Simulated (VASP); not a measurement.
Level of theory: PBEsol GGA, VASP's PBE PAW potentials (set 64) (plane waves; VASP 6.6.1).

The input files of a VASP run:

KPOINTS:
```
Automatic mesh
0
Gamma
5 5 5
0 0 0
```

**INCAR**
```
ALGO = Normal
EDIFF = 1E-6
ENCUT = 300
GGA = PS
ISIF = 2
ISMEAR = -1
LASPH = .TRUE.
LCHARG = .FALSE.
LMAXMIX = 4
LREAL = .FALSE.
LWAVE = .FALSE.
NELM = 100
PREC = Accurate
SIGMA = 0.05
SYSTEM = ZnCu2SnS4
```

File POSCAR:
```
ZnCu2SnS4
1
   -2.6385980000     2.6385980000     5.2780940000
    2.6385980000    -2.6385980000     5.2780940000
    2.6385980000     2.6385980000    -5.2780940000
Zn Cu Sn S
1 2 1 4
Direct
  0.7500000000   0.2500000000   0.5000000000
  0.0000000000   0.0000000000   0.0000000000
  0.2500000000   0.7500000000   0.5000000000
  0.5000000000   0.5000000000   0.0000000000
  0.3643200000   0.3712400000   0.4775800000
  0.6287600000   0.1063400000   0.9930800000
  0.8936600000   0.8867400000   0.5224200000
  0.1132600000   0.6356800000   0.0069200000
```

POTCAR, in this order: Zn Cu Sn_d S (PBE.64 set). Program: vasp_std.

At this cut-off the stress carries a Pulay error, which pulls relaxed volumes low. Unless said otherwise, spin-orbit coupling is left out, though it shifts the bands of the heavy elements here.

Problem. Estimate the energy per atom (σ→0), pressure, largest force, band gap (on the k-mesh).

Solution. 
```
Quantity                            Value
------------------------  ---------------
energy per atom (σ→0)      -4.455 eV/atom
band gap (on the k-mesh)          0.43 eV
pressure                         4.80 GPa
largest force             0.01570 Ry/bohr
```

File OSZICAR:
```
...
DAV:  10    -0.356378535494E+02   -0.29639E-02   -0.12784E-01  2772   0.504E+00    0.317E-01
DAV:  11    -0.356384482941E+02   -0.59474E-03   -0.13342E-02  2972   0.191E+00    0.214E-01
DAV:  12    -0.356386313178E+02   -0.18302E-03   -0.31471E-03  2828   0.129E+00    0.111E-01
DAV:  13    -0.356386601975E+02   -0.28880E-04   -0.55687E-04  2716   0.353E-01    0.629E-02
DAV:  14    -0.356386098105E+02    0.50387E-04   -0.30327E-04  2748   0.337E-01    0.272E-02
DAV:  15    -0.356386164579E+02   -0.66474E-05   -0.75730E-05  2620   0.842E-02    0.116E-02
DAV:  16    -0.356386168872E+02   -0.42922E-06   -0.90964E-06  2188   0.497E-02
   1 F= -.35638617E+02 E0= -.35638530E+02  d E =-.174203E-03
```

The structure is kesterite ZnCu2SnS4 from a computed database's entry, with the cell scaled: it is compressed, which the positive pressure reflects. The cell was not relaxed at this level. The run is one of a series of settings (GGA = PS against the base run), some of them coarse on purpose.
